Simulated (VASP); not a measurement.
A 71-atom supercell of ZnO (wurtzite) holds N on the O site with a neighbouring Zn vacancy in charge state +0. It is relaxed twice, with the total moment held at 1 and at 3 μB. Computed with PBE GGA, VASP's PBE PAW potentials (set 64) (plane waves; VASP). Settings: PREC = Normal, LREAL = Auto, ISYM = 0, EDIFF = 1E-5, 400 eV cut-off, 1×1×1 Γ-centred mesh, Gaussian smearing of 0.050 eV, potentials Zn O N.

The supercell is sampled at Γ alone, which is coarse: total energies, pressure and levels can be off, energies of defects by several tenths of an eV.

Question: Which spin state lies lower, and by how much?

Answer: The state with 3 μB lies lower, by 0.07 eV in this set-up. In the 1 μB state the smearing spreads the up-spin hole over nearly degenerate levels, so the size of the difference depends on the smearing and isn't that of a cleanly occupied doublet.

The cell is a supercell with a defect, built from ZnO (wurtzite).
